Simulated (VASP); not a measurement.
These are PBE GGA with D4 dispersion, VASP's PBE PAW potentials (set 64) (plane waves; VASP) values and carry that method's errors.

Input for VASP

### KPOINTS
```
Automatic mesh
0
Gamma
12 12 12
0 0 0
```

### INCAR
```
! general
SYSTEM  = Eu
PREC    = Accurate
ENCUT   = 520   ! plane-wave cut-off (eV)
LREAL   = F
LASPH   = T

! electronic loop
EDIFF   = 1E-7   ! SCF stop (eV)
NELM    = 100
ALGO    = Normal   ! blocked Davidson
LMAXMIX = 6   ! l cut-off of mixed one-centre charges

! smearing
ISMEAR  = 1   ! Methfessel-Paxton
SIGMA   = 0.1   ! width (eV)

! functional
GGA     = PE   ! PBE
IVDW    = 13

! ions
ISIF    = 2

! output
LWAVE   = F
LCHARG  = F
```

File POSCAR:
```
Eu
1
   -2.2263757792     2.2263757792     2.2263757792
    2.2263757792    -2.2263757792     2.2263757792
    2.2263757792     2.2263757792    -2.2263757792
Eu
1
Direct
  0.0000000000   0.0000000000   0.0000000000
```

POTCAR, in this order: Eu_2 (PBE.64 set). Program: vasp_std.

The 4f electrons are frozen in the core of the lanthanide potential, so the 4f levels and their magnetism are missing.

Q: Predict the energy per atom (σ→0), dispersion energy, band gap (on the k-mesh).

A: 
```yaml
energy per atom (σ→0): -2.038 eV/atom
dispersion_energy: -0.177 eV
band gap (on the k-mesh): none (metal, semimetal or under 0.01 eV)
```

### OSZICAR
```
...
DAV:   5    -0.184069683733E+01   -0.67564E-05   -0.67558E-05  1520   0.582E-02    0.686E+00
DAV:   6    -0.185384294111E+01   -0.13146E-01   -0.15499E-03  1832   0.438E-01    0.408E+00
DAV:   7    -0.186142850505E+01   -0.75856E-02   -0.37495E-03  1752   0.641E-01    0.591E-02
DAV:   8    -0.186146134284E+01   -0.32838E-04   -0.12117E-04  1928   0.930E-02    0.173E-02
DAV:   9    -0.186146796830E+01   -0.66255E-05   -0.81504E-06  1816   0.239E-02    0.610E-03
DAV:  10    -0.186146780892E+01    0.15938E-06   -0.15715E-06  1808   0.989E-03    0.134E-03
DAV:  11    -0.186146790307E+01   -0.94157E-07   -0.26602E-08   992   0.148E-03
   1 F= -.20384432E+01 E0= -.20381228E+01  d E =-.961266E-03
```

The compound is Eu in the bcc structure. This cell is one point of a volume scan, at 1.06 of the reference volume.
